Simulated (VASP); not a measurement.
VASP 6.6.1 run: CsI

INCAR

```
ENCUT = 520
SIGMA = 0.01
NBANDS = 15
LWAVE = .FALSE.
NELM = 67
IBRION = -1
EDIFF = 1E-7
LREAL = .FALSE.
LCHARG = .FALSE.
ISMEAR = 0
NSW = 0
LASPH = .TRUE.
ISIF = 2
GGA = PS
PREC = Accurate
```

KPOINTS

```
KPOINTS created by Atomic Simulation Environment
0
Gamma
3 3 3
0 0 0
```

POSCAR

```
Cs I
 1.0000000000000000
     0.0000000000000000    7.3571000000000000    7.3571000000000000
     7.3571000000000000   -0.0000000000000000    7.3571000000000000
     7.3571000000000000    7.3571000000000000   -0.0000000000000000
 Cs  I
   1   1
Cartesian
  0.0000000000000000 -0.0000000000000000 -0.0000000000000000
  7.3571000000000000  7.3571000000000000  7.3571000000000000
```

The recommended PBE PAW datasets give the neutral cell 16 valence electrons.

Command

```
mpirun -np 1 vasp_std
```

OSZICAR

```
N       E                     dE             d eps       ncg     rms          rms(c)
DAV:   1     0.118179197284E+03    0.11818E+03   -0.33360E+03   120   0.617E+02
DAV:   2     0.223672085811E+02   -0.95812E+02   -0.88778E+02   201   0.108E+02
DAV:   3    -0.381909502495E+01   -0.26186E+02   -0.26110E+02   148   0.609E+01
DAV:   4    -0.508185709662E+01   -0.12628E+01   -0.12626E+01   155   0.173E+01
DAV:   5    -0.509867991612E+01   -0.16823E-01   -0.16821E-01   169   0.234E+00    0.231E+00
DAV:   6    -0.407585846191E+01    0.10228E+01   -0.70295E-01   141   0.216E+00    0.152E+00
DAV:   7    -0.318939043942E+01    0.88647E+00   -0.98915E-01   148   0.247E+00    0.131E+00
DAV:   8    -0.295021768852E+01    0.23917E+00   -0.23122E-01   169   0.159E+00    0.103E+00
DAV:   9    -0.299724245259E+01   -0.47025E-01   -0.54728E-02   148   0.592E-01    0.502E-01
DAV:  10    -0.309892239536E+01   -0.10168E+00   -0.99040E-02   148   0.113E+00    0.195E-01
DAV:  11    -0.311571035423E+01   -0.16788E-01   -0.86736E-02   148   0.632E-01    0.246E-01
DAV:  12    -0.311703411936E+01   -0.13238E-02   -0.70579E-02   120   0.610E-01    0.199E-01
DAV:  13    -0.311832894091E+01   -0.12948E-02   -0.29000E-02   134   0.421E-01    0.151E-01
DAV:  14    -0.311891754755E+01   -0.58861E-03   -0.19079E-03   120   0.101E-01    0.890E-02
DAV:  15    -0.311794149709E+01    0.97605E-03   -0.62839E-03   155   0.164E-01    0.125E-02
DAV:  16    -0.311810576352E+01   -0.16427E-03   -0.36985E-04   120   0.561E-02    0.183E-02
DAV:  17    -0.311814431642E+01   -0.38553E-04   -0.37250E-05   134   0.177E-02    0.495E-03
DAV:  18    -0.311814988597E+01   -0.55696E-05   -0.12441E-05   120   0.841E-03    0.164E-03
DAV:  19    -0.311814995310E+01   -0.67127E-07   -0.80988E-07   134   0.313E-03
   1 F= -.31181500E+01 E0= -.31181500E+01  d E =-.356379E-53
```

It converged. Results: gap between bands v and c on the k mesh 1.19 eV; least direct gap on the k mesh 1.19 eV; pressure -0.2 GPa. Band v is the last that the valence electrons fill when counted band by band, and c is the next.

Why shouldn't this run be trusted?

Cell typed in bohr. On sound settings PBEsol gives a gap of 3.79 eV on its mesh and a pressure of -0.5 GPa for the intended cell.

The VASP run behind this (2 atoms in its input) needed 2.7 min of wall time on one MPI rank of Intel Xeon Platinum 8488C. The host was shared with other jobs.
